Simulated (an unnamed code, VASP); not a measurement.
# Cross-check of SnSeS between VASP and the unnamed code

Wanted: the spread between two codes on one cell, functional and k mesh. Of the first pair: The structure shown is the start of the unnamed-code relaxation below; VASP solves that cell, so the two are compared at the walk's first step.

Calculated with the unnamed code; plane waves, with VASP 6.6.1 beside it; PBE with D3(BJ).

### Step 1. The starting structure

The cell holds 6 atoms: 2 Sn, 2 S and 2 Se. Its edges and angles: a = 3.785 Å, b = 3.785 Å, c = 45.300 Å, α = 90.0°, β = 90.0°, γ = 120.0°. Vacuum lies along c.

### Step 2. The unnamed code: relaxation, PBE with D3(BJ)

The unnamed code runs on its PAW soft_1 files.

The two programs are compared at the cell with which this relaxation starts, whose forces are those of its first step.

Contents of input.yaml:

```yaml
crystal:
  lattice:
    - [3.785, 0.0, 0.0]
    - [-1.8925, 3.2779061533, 0.0]
    - [0.0, 0.0, 45.3]
  atoms:
    - { symbol: Sn, position: [0.0, 0.0, 0.4332229581] }
    - { symbol: S, position: [0.3333333333, 0.6666666667, 0.4663355408] }
    - { symbol: Se, position: [0.6666666667, 0.3333333333, 0.4001103752] }
    - { symbol: Sn, position: [0.0, 0.0, 0.5667770419] }
    - { symbol: S, position: [0.3333333333, 0.6666666667, 0.5998896248] }
    - { symbol: Se, position: [0.6666666667, 0.3333333333, 0.5336644592] }
  periodic: [true, true, false]
kpoints:
  mp_grid: { grid: [6, 6, 1] }
hamiltonian:
  xc: pbe
  dispersion: d3bj
  pseudopotentials: { kind: paw, paw: { folder: soft_1 } }
scf:
  occupations: { method: fermi_dirac, width: 0.02 }
relax:
  f_tol: 0.01
  max_steps: 100
  cell: {}
```

Run with:

```sh
dft run input.yaml --threads 4 --pin off --max-ram 17510MiB --backend cpu --events-out ev --progress --plain --runs-dir out
```

Numbers of over 12 decimals in the logs are rounded to 6 here.

What it wrote:

```text
Engine: dft, aarch64-unknown-linux-gnu
Pseudopotentials: kind: paw
Pseudopotential: Sn, paw, valence charge 14, recommended cutoff 420 eV (normal), soft_1/Sn.paw
Pseudopotential: S, paw, valence charge 6, recommended cutoff 420 eV (normal), soft_1/S.paw
Pseudopotential: Se, paw, valence charge 16, recommended cutoff 420 eV (normal), soft_1/Se.paw
Functional definition: PBE
  parameter kappa = 0.804
  parameter beta = 0.066725
  exchange = pbe_x(kappa = kappa, mu = beta*pi^2/3)
  correlation = pbe_c(beta = beta)
Crystal: 6 atoms, lattice volume = 562.031 Å³
Basis set: ecut = 420 eV, 10987 PW (Γ), exchange–correlation on 54×54×640 points (8 copies of the dense FFT grid, shifted against one another)
Bands: 44, of which v1, the nominal top of the filled ones, is band 36 counted from 1 (35 counted from 0)
Symmetry: 6 space group operations
Space group: P3m1 (ITA 156), of the structure as read, at distance tolerance 8.3e-5 Å
k-points: 7 of 36 (time reversal used)
Non-local potential: Sn, projectors of the file, l = 0: 2, l = 1: 2, l = 2: 2, l = 3: 1
Non-local potential: S, projectors of the file, l = 0: 2, l = 1: 2, l = 2: 1
Non-local potential: Se, projectors of the file, l = 0: 2, l = 1: 2, l = 2: 3, l = 3: 1
PAW form: soft (Blöchl's): semilocal exchange-correlation on the pseudo side does not see the compensation charge
PAW one-centre angular grid: Sn, 590 points (default); XC on 64 Gauss nodes
PAW one-centre angular grid: S, 110 points (default); XC on 64 Gauss nodes
PAW one-centre angular grid: Se, 590 points (default); XC on 64 Gauss nodes
Initial density: superposition of atomic densities (neutral atoms: chi_scale 0, normalization atom)
Initial wavefunctions: pseudopotential atomic-orbital guess
Functional: x = pbe(κ = 0.804, μ = 0.219515), c = pbe(β = 0.066725)
SCF iter   1: F=—  HF=-24795.373916 eV  |F-HF|=—  |Δ(HF+E_count)|=         —  Δρ=1.86e-2  dr2=3.69e0  ethr=3.10e-3  ⟨swp⟩=16.4  Hψ=2006  notcnv=0
preconditioner: auto → Resta (q_TF=auto, 1.937 Å⁻¹)  ε∞=1.5  [insulator: Δε(μ)=1.504 eV  Ē_g=15.428 eV  σ=0.020 eV  W_gap=1.00  n_scr=56 (ndim 8)  ℏωp=11.3 eV  f_vac=0.719  D(μ)=0.00/eV (n_scr^D=0)  ε∞_Penn≈1.5  vacuum switching on, ρ_ref=1.7e-2 e/Å³]
SCF iter   2: F=—  HF=-24795.419895 eV  |F-HF|=—  |Δ(HF+E_count)|=   4.60e-2  Δρ=1.58e-2  dr2=4.87e1  ethr=3.10e-3  ⟨swp⟩=5.3  Hψ=709  notcnv=0  defer=17  recentre
preconditioner: auto → LDOS  [insulator: Δε(μ)=0.077 eV  Ē_g=9.284 eV  σ=0.020 eV  W_gap=0.68  n_scr=56 (ndim 8)  ℏωp=8.9 eV  f_vac=0.721  D(μ)=9.08/eV (n_scr^D=24)  ε∞_Penn≈1.9  β→1.0]
SCF iter   3: F=—  HF=-24794.845616 eV  |F-HF|=—  |Δ(HF+E_count)|=   5.74e-1  Δρ=1.23e-2  dr2=1.53e0  ethr=3.10e-3  ⟨swp⟩=4.1  Hψ=550  notcnv=0  defer=18
SCF iter   4: F=—  HF=-24794.656977 eV  |F-HF|=—  |Δ(HF+E_count)|=   1.89e-1  Δρ=4.64e-3  dr2=1.30e0  ethr=2.12e-3  ⟨swp⟩=3.7  Hψ=570  notcnv=0  defer=23
SCF iter   5: F=—  HF=-24794.502163 eV  |F-HF|=—  |Δ(HF+E_count)|=   1.55e-1  Δρ=1.76e-3  dr2=4.81e-2  ethr=1.80e-3  ⟨swp⟩=3.7  Hψ=445  notcnv=0  defer=23
SCF iter   6: F=—  HF=-24794.496398 eV  |F-HF|=—  |Δ(HF+E_count)|=   5.77e-3  Δρ=7.14e-4  dr2=4.12e-2  ethr=6.68e-5  ⟨swp⟩=4.4  Hψ=642  notcnv=0  defer=23
SCF iter   7: F=—  HF=-24794.495387 eV  |F-HF|=—  |Δ(HF+E_count)|=   1.01e-3  Δρ=4.28e-4  dr2=2.19e-2  ethr=5.72e-5  ⟨swp⟩=2.7  Hψ=325  notcnv=0  defer=23
SCF iter   8: F=—  HF=-24794.494274 eV  |F-HF|=—  |Δ(HF+E_count)|=   1.11e-3  Δρ=2.93e-4  dr2=1.45e-2  ethr=3.04e-5  ⟨swp⟩=2.6  Hψ=371  notcnv=0  defer=23
SCF iter   9: F=—  HF=-24794.493274 eV  |F-HF|=—  |Δ(HF+E_count)|=   1.00e-3  Δρ=1.98e-4  dr2=6.51e-3  ethr=2.01e-5  ⟨swp⟩=3.3  Hψ=420  notcnv=0  defer=20
SCF iter  10: F=—  HF=-24794.492211 eV  |F-HF|=—  |Δ(HF+E_count)|=   1.06e-3  Δρ=9.79e-5  dr2=1.67e-4  ethr=9.04e-6  ⟨swp⟩=4.1  Hψ=452  notcnv=0  defer=20
SCF iter  11: F=—  HF=-24794.492211 eV  |F-HF|=—  |Δ(HF+E_count)|=   1.32e-7  Δρ=4.44e-5  dr2=4.09e-5  ethr=2.32e-7  ⟨swp⟩=3.0  Hψ=570  notcnv=0  defer=20
SCF iter  12: F=—  HF=-24794.492270 eV  |F-HF|=—  |Δ(HF+E_count)|=   5.89e-5  Δρ=1.32e-5  dr2=1.81e-6  ethr=5.69e-8  ⟨swp⟩=2.9  Hψ=412  notcnv=0  defer=20
SCF iter  13: F=—  HF=-24794.492270 eV  |F-HF|=—  |Δ(HF+E_count)|=   9.31e-8  Δρ=4.90e-6  dr2=3.47e-7  ethr=2.51e-9  ⟨swp⟩=3.1  Hψ=591  notcnv=0  defer=20
SCF iter  14: F=-24794.492270 eV  HF=-24794.492270 eV  |F-HF|=5.07e-8  |Δ(HF+E_count)|=   1.02e-7  Δρ=1.65e-6  dr2=1.19e-8  ethr=1.39e-10  ⟨swp⟩=7.7  Hψ=1349  notcnv=0
SCF 1 converged in 14 iterations: F = -24794.492270 eV  dr2 = 1.19e-8
  greatest PAW one-centre occupation: 1.000 electrons in one spin orbital (limit 2), on the Se atom at site 5 (counted from 0), in its partial waves of l = 2
[...]
Crystal: 6 atoms, lattice volume = 553.951 Å³
Basis set: ecut = 420 eV, 10891 PW (Γ), exchange–correlation on 54×54×640 points (8 copies of the dense FFT grid, shifted against one another)
iter 1 solved again at ethr=4.22e-6 eV; its pass at ethr=3.10e-3 eV (dr2=3.04e-3 eV) is discarded
SCF iter   1: F=—  HF=-24794.626226 eV  |F-HF|=—  |Δ(HF+E_count)|=         —  Δρ=7.08e-4  dr2=3.17e-3  ethr=4.22e-6  ⟨swp⟩=5.6  Hψ=2015  notcnv=0  defer=1
preconditioner: auto → Resta (q_TF=auto, 1.942 Å⁻¹)  ε∞=1.5  [insulator: Δε(μ)=0.875 eV  Ē_g=15.744 eV  σ=0.020 eV  W_gap=1.00  n_scr=44 (ndim 8)  ℏωp=11.4 eV  f_vac=0.726  D(μ)=0.00/eV (n_scr^D=0)  ε∞_Penn≈1.5  vacuum switching on, ρ_ref=1.8e-2 e/Å³]
SCF iter   2: F=—  HF=-24794.626186 eV  |F-HF|=—  |Δ(HF+E_count)|=   4.01e-5  Δρ=4.23e-4  dr2=6.47e-3  ethr=4.22e-6  ⟨swp⟩=4.0  Hψ=555  notcnv=0  defer=1
SCF iter   3: F=—  HF=-24794.626107 eV  |F-HF|=—  |Δ(HF+E_count)|=   7.87e-5  Δρ=3.43e-4  dr2=5.74e-3  ethr=4.22e-6  ⟨swp⟩=3.9  Hψ=523  notcnv=0  defer=1
SCF iter   4: F=—  HF=-24794.625608 eV  |F-HF|=—  |Δ(HF+E_count)|=   5.00e-4  Δρ=1.14e-4  dr2=2.45e-4  ethr=4.22e-6  ⟨swp⟩=2.7  Hψ=454  notcnv=0  defer=3
SCF iter   5: F=—  HF=-24794.625632 eV  |F-HF|=—  |Δ(HF+E_count)|=   2.45e-5  Δρ=4.27e-5  dr2=5.24e-5  ethr=3.41e-7  ⟨swp⟩=3.1  Hψ=487  notcnv=0  defer=2
SCF iter   6: F=—  HF=-24794.625629 eV  |F-HF|=—  |Δ(HF+E_count)|=   3.46e-6  Δρ=2.72e-5  dr2=3.04e-6  ethr=7.28e-8  ⟨swp⟩=2.3  Hψ=428  notcnv=0  defer=2
SCF iter   7: F=-24794.625629 eV  HF=-24794.625629 eV  |F-HF|=6.04e-8  |Δ(HF+E_count)|=   4.44e-7  Δρ=7.82e-6  dr2=2.90e-7  ethr=8.33e-10  ⟨swp⟩=5.3  Hψ=1623  notcnv=0
SCF 5 converged in 7 iterations: F = -24794.625629 eV  dr2 = 2.90e-7
relax step   5: F+E_penalty+E_count = -24794.62562898 eV  Δ(F+E_penalty+E_count) = -5.910e-4 eV  max|allowed force component| = 1.248e-1 eV/Å  Δτ_max = 0.0344 Å  P = +0.197 N/m  Ω = 553.951 Å³  energy of the carried Pulay correction = +1.576e-4 eV  fix = [c, alpha, beta]  reactions: c +0.000 N/m  (7 SCF iters, dr2 threshold 6.00e-7 eV, accepted)
[...]
relax step   6: F+E_penalty+E_count = -24794.62804407 eV  Δ(F+E_penalty+E_count) = -2.415e-3 eV  max|allowed force component| = 6.601e-3 eV/Å  Δτ_max = 0.0426 Å  P = -0.028 N/m  Ω = 552.807 Å³  energy of the carried Pulay correction = +1.801e-4 eV  fix = [c, alpha, beta]  reactions: c -0.000 N/m  (7 SCF iters, dr2 threshold 6.00e-7 eV, accepted)
[...]
relax step   7: F+E_penalty+E_count = -24794.62787077 eV  Δ(F+E_penalty+E_count) = +1.733e-4 eV  max|allowed force component| = 6.425e-3 eV/Å  Δτ_max = 0.0000 Å  P = -0.029 N/m  Ω = 552.807 Å³  fix = [c, alpha, beta]  reactions: c -0.000 N/m  stress off target by 2.90e-2 N/m on what of the cell is left free  SCF on the basis re-selected at this cell (its energy is not comparable with the rows above)  (9 SCF iters)
basis re-selected at this cell: Δ(F+E_penalty+E_count) = +1.733e-4 eV, ΔP = -0.001 N/m vs the last step (what re-selecting the basis moved, of the pressure what is left beyond the Pulay correction that the steps carried, after the strain that the cell walked since its last selection, with what the two solves' SCF thresholds leave and, on support functions, any second-order correction that the steps lacked; it is no m [...]
SCF converged after 9 iterations
Free energy (F): -24794.627871 eV
Harris-Foulkes:  -24794.627871 eV  (|F-HF|=4.62e-10)
Internal energy: -24794.627871 eV  (E = F + TS)
E sigma→0 (E₀):  -24794.627871 eV
Fermi energy:    -5.711594 eV
--- Per-component energies (eV) ---
  E_band       = -1960.809928
  E_kinetic    = 768.238025
  E_local      = -302253.373772  (includes V_loc(G=0)·N_el)
  E_nonlocal   = -349.526720
  E_hartree    = 150713.537617
  E_xc         = -597.539392
  E_vxc        = -504.085647  (∫ρ·V_xc dr)
  E_paw        = -14220.597203  (= ΣΔE_a)
  E_vpaw       = -1049.136674  (= ΣTr[D̂ρ^β])
  E_aug_tail   = -0.000167  (compensation charges beyond the density's cutoff)
  E_ewald      = 141146.385624
  E_disp       = -1.751883  (pairwise vdW)
  E_smearing   = -0.000000  (= −TS)
  E_closure    = -0.000000  (closes the sum)
  Σ components = -24794.627871   (vs F -24794.627871, Δ=0.00e0)
--- Forces (eV/Å), atoms counted from 1 ---
  atom   1  Sn    -0.00000000     0.00000000     0.00642547
  atom   2  S     -0.00000000    -0.00000000    -0.00570147
  atom   3  Se     0.00000000     0.00000000     0.00082503
  atom   4  Sn     0.00000000     0.00000000     0.00479420
  atom   5  S     -0.00000000    -0.00000000    -0.00596687
  atom   6  Se     0.00000000     0.00000000    -0.00037614
  max |Σ_I F_I| component: 2.27e-7 eV/Å
--- 2D stress c σ (N/m, compression-positive) ---
       -0.028963       0.000000      -0.000000
        0.000000      -0.028963      -0.000000
       -0.000000      -0.000000      -0.000000
  P = ½ c Tr σ = -0.0290 N/m
--- Relaxed structure (6 steps of the walk, 5 accepted, 1 SCFs on fresh bases) ---
  F+E_penalty+E_count = -24794.62787077 eV   max|allowed force component| = 6.425e-3 eV/Å   (the final SCF, on the basis selected at the relaxed cell)
  cell:  # Å, volume = 552.8071 Å³
    - [3.753811, -1.1542323327308438e-18, 0]
    - [-1.876905, 3.250896, 0]
    - [0, 0, 45.3]
  atoms:
    - { symbol: Sn, position: [3.668207680284656e-18, 0, 0.435984] }
    - { symbol: S, position: [0.333333, 0.666667, 0.468213] }
    - { symbol: Se, position: [0.666667, 0.333333, 0.400328] }
    - { symbol: Sn, position: [-6.512050547716631e-19, 0, 0.566287] }
    - { symbol: S, position: [0.333333, 0.666667, 0.598519] }
    - { symbol: Se, position: [0.666667, 0.333333, 0.530670] }
```

The job ended after 38 s (4 threads of Arm Neoverse V1, shared host; peak memory 0.95 GiB).

The column dr2 measures how far the density is from self-consistency, as an energy; F and HF (Harris–Foulkes) agree once it is small.

### Step 3. VASP: single point, PBE with D3(BJ), start cell, pair 1

The same cell, functional, mesh and smearing now go to VASP, with its own data sets.

Lines of VASP's logs that name or quote its potential files are left out.

Contents of INCAR:

```
SYSTEM = SnSeS
PREC = Accurate
ENCUT = 400
EDIFF = 1E-06
NELM = 120
ISMEAR = -1
SIGMA = 0.02
LREAL = .FALSE.
ALGO = Normal
GGA = PE
IVDW = 12
NBANDS = 32
LORBIT = 11
LWAVE = .FALSE.
LCHARG = .FALSE.
ISIF = 2
LDIPOL = .TRUE.
IDIPOL = 3
DIPOL = 0.5 0.5 0.5
LVHAR = .TRUE.
LASPH = .TRUE.
GGA_COMPAT = .FALSE.
EFERMI = MIDGAP
NELMDL = -8
KPAR = 2
```

Contents of POSCAR:

```
SnSeS
1.0
    3.7850000000      0.0000000000      0.0000000000
   -1.8925000000      3.2779060000      0.0000000000
    0.0000000000      0.0000000000     45.3000000000
Sn S Se
2 2 2
Direct
    0.0000000000      0.0000000000      0.4332229581
    0.0000000000      0.0000000000      0.5667770419
    0.3333333842      0.6666667684      0.4663355408
    0.3333333842      0.6666667684      0.5998896247
    0.6666666158      0.3333332316      0.4001103753
    0.6666666158      0.3333332316      0.5336644592
```

Contents of KPOINTS:

```
Automatic mesh
0
Gamma
6 6 1
0 0 0
```

PAW data sets: Sn_d, S and Se (PBE family, release 64).

Run with:

```sh
mpirun -np 2 vasp_std
```

What it wrote:

```text
[banner, memory and clock lines left out]
running    2 mpi-ranks, on    1 nodes
 distrk:  each k-point on    1 cores,    2 groups
 distr:  one band on    1 cores,    1 groups

 POSCAR found type information on POSCAR SnS Se
 POSCAR found :  3 types and       6 ions
 LDA part: xc-table for (Slater+PW92), standard interpolation
 POSCAR, INCAR and KPOINTS ok, starting setup
 FFT: planning ... GRIDC
 FFT: planning ... GRID_SOFT
 FFT: planning ... GRID
 WAVECAR not read
 entering main loop
       N       E                     dE             d eps       ncg     rms          rms(c)
DAV:   1     0.373701403044E+03    0.37370E+03   -0.19560E+04   568   0.107E+03
DAV:   2     0.231177678788E+02   -0.35058E+03   -0.34638E+03   616   0.259E+02
DAV:   3    -0.237681567418E+02   -0.46886E+02   -0.46652E+02   520   0.116E+02
DAV:   4    -0.256515866781E+02   -0.18834E+01   -0.18776E+01   600   0.269E+01
DAV:   5    -0.256989308318E+02   -0.47344E-01   -0.47311E-01   616   0.419E+00
DAV:   6    -0.257013462875E+02   -0.24155E-02   -0.24152E-02   688   0.806E-01
DAV:   7    -0.257013722013E+02   -0.25914E-04   -0.25909E-04   640   0.811E-02
DAV:   8    -0.257013734145E+02   -0.12132E-05   -0.12130E-05   568   0.156E-02    0.927E+00
DAV:   9    -0.248359994560E+02    0.86537E+00   -0.16936E+00   704   0.167E+01    0.649E+00
DAV:  10    -0.248487071275E+02   -0.12708E-01   -0.13841E+00   528   0.684E+00    0.188E+00
DAV:  11    -0.248266936647E+02    0.22013E-01   -0.18748E-01   560   0.338E+00    0.571E-01
DAV:  12    -0.248226209681E+02    0.40727E-02   -0.35025E-02   592   0.128E+00    0.317E-01
DAV:  13    -0.248228902465E+02   -0.26928E-03   -0.57175E-03   536   0.448E-01    0.144E-01
DAV:  14    -0.248229862257E+02   -0.95979E-04   -0.89613E-04   576   0.208E-01    0.738E-02
[...]
DAV:  20    -0.248231820299E+02   -0.37332E-04   -0.27320E-06   424   0.498E-03    0.247E-03
DAV:  21    -0.248231877707E+02   -0.57408E-05   -0.11940E-07   392   0.203E-03    0.186E-03
DAV:  22    -0.248232030936E+02   -0.15323E-04   -0.70801E-07   384   0.208E-03    0.118E-03
DAV:  23    -0.248232097271E+02   -0.66336E-05   -0.21918E-07   400   0.150E-03    0.254E-04
DAV:  24    -0.248232125597E+02   -0.28325E-05   -0.34506E-08   360   0.809E-04    0.282E-04
DAV:  25    -0.248232150489E+02   -0.24893E-05   -0.21957E-08   360   0.516E-04    0.130E-04
DAV:  26    -0.248232163049E+02   -0.12559E-05   -0.12874E-08   344   0.412E-04    0.145E-04
DAV:  27    -0.248232169871E+02   -0.68226E-06   -0.80099E-09   344   0.331E-04
   1 F= -.26523983E+02 E0= -.26523983E+02  d E =-.256974E-09
```

Parts of OUTCAR (step 3):

```text
ion  position               nearest neighbor table
   1  0.000  0.000  0.433-   3 2.65   3 2.65   5 2.65   5 2.65   3 2.65   5 2.65
   2  0.000  0.000  0.567-   6 2.65   6 2.65   4 2.65   4 2.65   6 2.65   4 2.65
   3  0.333  0.667  0.466-   1 2.65   1 2.65   1 2.65
   4  0.333  0.667  0.600-   2 2.65   2 2.65   2 2.65
   5  0.667  0.333  0.400-   1 2.65   1 2.65   1 2.65
   6  0.667  0.333  0.534-   2 2.65   2 2.65   2 2.65

  LATTYP: Found a hexagonal cell.
 ALAT       =     3.7850000000
 C/A-ratio  =    11.9682959049

 Subroutine GETGRP returns: Found  6 space group operations
 (whereof  6 operations were pure point group operations)

The static configuration has the point symmetry C_3v.

 Found      7 irreducible k-points:

   k-points           NKPTS =      7   k-points in BZ     NKDIM =      7   number of bands    NBANDS=     32

   dimension x,y,z NGX =    28 NGY =   28 NGZ =  300
   dimension x,y,z NGXF=    56 NGYF=   56 NGZF=  600

   ENCUT  =  400.0 eV  29.40 Ry    5.42 a.u.   6.17  6.17 73.87*2*pi/ulx,y,z

   NELECT =      52.0000    total number of electrons

 k-points in reciprocal lattice and weights: Automatic mesh
   0.00000000  0.00000000  0.00000000       0.028
   0.16666667  0.00000000  0.00000000       0.167
   0.33333333  0.00000000  0.00000000       0.167
   0.50000000 -0.00000000  0.00000000       0.083
   0.16666667  0.16666667  0.00000000       0.167
   0.33333333  0.16666667  0.00000000       0.333
   0.33333333  0.33333333  0.00000000       0.056

 dipolmoment           0.000000      0.000000      0.078054 electrons x Angstroem

 average (electrostatic) potential at core
       1-110.4725       2-109.9994       3 -94.2505       4 -93.7494       5 -61.2122
       6 -60.7571

 E-fermi :  -3.0832

 k-point     1 :       0.0000    0.0000    0.0000
  band No.  band energies     occupation
    ...
     22      -4.0110      2.00000
     23      -4.0110      2.00000
     24      -3.9765      2.00000
     25      -3.6080      2.00000
     26      -3.6080      2.00000
     27      -2.0786      0.00000
     28      -1.2684      0.00000
     29      -0.5747      0.00000
     30      -0.1106      0.00000
     31       0.9995      0.00000
    ...

 k-point     2 :       0.1667    0.0000    0.0000
  band No.  band energies     occupation
    ...
     22      -4.6783      2.00000
     23      -4.4902      2.00000
     24      -3.9923      2.00000
     25      -3.8256      2.00000
     26      -3.4972      2.00000
     27      -1.4196      0.00000
     28      -0.9055      0.00000
     29       0.2770      0.00000
     30       0.8226      0.00000
     31       1.3354      0.00000
    ...

 k-point     3 :       0.3333    0.0000    0.0000
  band No.  band energies     occupation
    ...
     22      -5.4360      2.00000
     23      -4.4833      2.00000
     24      -4.1517      2.00000
     25      -3.8850      2.00000
     26      -3.6404      2.00000
     27      -2.2387      0.00000
     28      -1.7086      0.00000
     29       0.6063      0.00000
     30       1.1174      0.00000
     31       1.9818      0.00000
    ...

 Edisp (eV)   -1.70077

  Total      -0.17799    -0.17799     1.47274     0.00000     0.00000     0.00000
  in kB      -0.50738    -0.50738     4.19832     0.00000     0.00000     0.00000
  external pressure =        1.06 kB  Pullay stress =        0.00 kB

  energy-cutoff  :      400.00
  volume of cell :      562.03
      direct lattice vectors                 reciprocal lattice vectors
     3.785000000  0.000000000  0.000000000     0.264200793  0.152536406  0.000000000
    -1.892500000  3.277906000  0.000000000     0.000000000  0.305072812  0.000000000
     0.000000000  0.000000000 45.300000000     0.000000000  0.000000000  0.022075055

 POSITION                                       TOTAL-FORCE (eV/Angst)
 -----------------------------------------------------------------------------------
      0.00000      0.00000     19.62500        -0.000000     -0.000000      1.379550
      0.00000      0.00000     25.67500        -0.000000     -0.000000      1.324056
      0.00000      2.18527     21.12500        -0.000000     -0.000000     -0.316441
      0.00000      2.18527     27.17500         0.000000      0.000000     -0.373780
      1.89250      1.09263     18.12500         0.000000     -0.000000     -0.986446
      1.89250      1.09263     24.17500         0.000000     -0.000000     -1.026940
 -----------------------------------------------------------------------------------
    total drift:                               -0.000000     -0.000122      0.000469

  FREE ENERGIE OF THE ION-ELECTRON SYSTEM (eV)
  ---------------------------------------------------
  free  energy   TOTEN  =       -26.5239826701 eV

  energy  without entropy=      -26.5239826699  energy(sigma->0) =      -26.52398267

 vacuum level on the upper side and lower side of the slab         3.331         2.193

 total charge
# of ion       s       p       d       tot
------------------------------------------
    1        1.040   1.021  10.116  12.177
    2        1.038   1.022  10.116  12.176
    3        1.367   2.301   0.000   3.669
    4        1.366   2.302   0.000   3.668
    5        1.479   2.357   0.029   3.865
    6        1.482   2.351   0.031   3.864
--------------------------------------------------
tot          7.773  11.354  20.292  39.418

[... 3 further parts left out ...]
```

[end of part 1 of 2]

[Lines on the potential files, build, host, timing and source positions are cut from VASP's logs without a mark.]

[Logs are printed without paths, hosts, clocks, repeated set-up lines and the standing remarks that a program may print on its own settings, such as how far it seeks lower states.]

[Hosts, paths, dates, database ids (printed as entryN), source tags and the programs' standing remarks are cut or masked in the printed files.]

[VASP runs that did not converge can be left out without a line of their own.]
